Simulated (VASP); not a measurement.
Calculation: optB86b-vdW, VASP's PBE PAW potentials (set 64) (plane waves; VASP).

The input files of a VASP run:

KPOINTS:
```
Automatic mesh
0
Gamma
8 8 4
0 0 0
```

INCAR:
```
! general
SYSTEM   = ZrSe2
PREC     = Accurate
ENCUT    = 520
LREAL    = .FALSE.   ! projection in real space or not
LASPH    = .TRUE.

! electronic loop
EDIFF    = 1E-7
NELM     = 100   ! most electronic steps
ALGO     = Normal   ! blocked Davidson
LMAXMIX  = 4   ! l cut-off of mixed one-centre charges

! smearing
ISMEAR   = -5

! functional
GGA      = MK
LUSE_VDW = .TRUE.
AGGAC    = 0.0
PARAM1   = 0.1234
PARAM2   = 1.0

! ions
ISIF     = 2   ! forces and stress, cell fixed

! output
LWAVE    = .FALSE.
LCHARG   = .TRUE.
LORBIT   = 11
NEDOS    = 601   ! DOS grid

! other
LEFG     = .TRUE.
```

### POSCAR
```
ZrSe2
1
    1.8872456534    -3.2688055865    -0.0000000000
    1.8872456534     3.2688055865     0.0000000000
   -0.0000000000    -0.0000000000     6.1435234447
Zr Se
1 2
Direct
  1.0000000000   1.0000000000   0.0000000000
  0.3333330000   0.6666670000   0.2586710705
  0.6666670000   0.3333330000   0.7413289295
```

POTCAR, in this order: Zr_sv Se (PBE.64 set). Program: vasp_std.

What VASP printed:

OSZICAR:
```
       N       E                     dE             d eps       ncg     rms          rms(c)
DAV:   1     0.179527367499E+03    0.17953E+03   -0.11888E+04  1120   0.137E+03
DAV:   2    -0.586487998409E+01   -0.18539E+03   -0.18419E+03  1496   0.303E+02
DAV:   3    -0.155185888018E+02   -0.96537E+01   -0.96415E+01  1968   0.645E+01
DAV:   4    -0.156986217650E+02   -0.18003E+00   -0.18001E+00  1488   0.823E+00
DAV:   5    -0.157031212987E+02   -0.44995E-02   -0.44994E-02  1768   0.953E-01    0.135E+01
DAV:   6    -0.141146606752E+02    0.15885E+01   -0.81043E+00  1344   0.146E+01    0.549E+00
DAV:   7    -0.140577618985E+02    0.56899E-01   -0.50713E-01  1456   0.426E+00    0.264E+00
DAV:   8    -0.140570398557E+02    0.72204E-03   -0.98589E-02  1536   0.197E+00    0.520E-01
DAV:   9    -0.140584559225E+02   -0.14161E-02   -0.97292E-03  1432   0.781E-01    0.216E-01
DAV:  10    -0.140587547614E+02   -0.29884E-03   -0.89094E-04  1720   0.262E-01    0.814E-02
DAV:  11    -0.140587349134E+02    0.19848E-04   -0.30633E-05  1424   0.429E-02    0.234E-02
DAV:  12    -0.140587439613E+02   -0.90479E-05   -0.20977E-05  1440   0.343E-02    0.697E-03
DAV:  13    -0.140587444352E+02   -0.47393E-06   -0.83990E-07  1552   0.662E-03    0.221E-03
DAV:  14    -0.140587444778E+02   -0.42542E-07   -0.17074E-07  1360   0.295E-03
   1 F= -.14058744E+02 E0= -.14058744E+02  d E =0.000000E+00
```

OUTCAR:
```
------------------------ aborting loop because EDIFF is reached ----------------------------------------
  FORCE on cell =-STRESS in cart. coord.  units (eV):
  Direction    XX          YY          ZZ          XY          YZ          ZX
  --------------------------------------------------------------------------------------
  Total       -0.1338784     -0.1338784      0.0304847     -0.0000000     -0.0000000      0.0000000
  in kB       -2.8298015     -2.8298019      0.6443588     -0.0000000     -0.0000000      0.0000000
  external PRESSURE =      -1.6717482 kB  Pullay stress =       0.0000000 kB
  volume of cell :       75.80
      direct lattice vectors                 reciprocal lattice vectors
     1.887245653 -3.268805587  0.000000000     0.264936363 -0.152961070  0.000000000
     1.887245653  3.268805587  0.000000000     0.264936363  0.152961070  0.000000000
     0.000000000  0.000000000  6.143523445     0.000000000  0.000000000  0.162773042
  FREE ENERGIE OF THE ION-ELECTRON SYSTEM (eV)
  ---------------------------------------------------
  free  energy   TOTEN  =       -14.0587444778 eV

  energy  without entropy=      -14.0587444778  energy(sigma->0) =      -14.05874448

 total charge

# of ion       s       p       d       tot
------------------------------------------
    1        2.167   6.004   1.467   9.639
    2        1.466   2.392   0.028   3.886
    3        1.466   2.392   0.028   3.886
--------------------------------------------------
tot          5.098  10.789   1.524  17.411

 Electric field gradients after diagonalization (V/A^2)
 (convention: |V_zz| > |V_xx| > |V_yy|)
----------------------------------------------------------------------
 ion       V_xx      V_yy      V_zz     asymmetry (V_yy - V_xx)/ V_zz
----------------------------------------------------------------------
   1      14.614    14.613   -29.227       0.000
   2      -2.881    -2.880     5.761       0.000
   3      -2.881    -2.880     5.761       0.000
```
(Selected blocks of OUTCAR.)

The compound is ZrSe2 in the 1T layered structure. It was relaxed first.
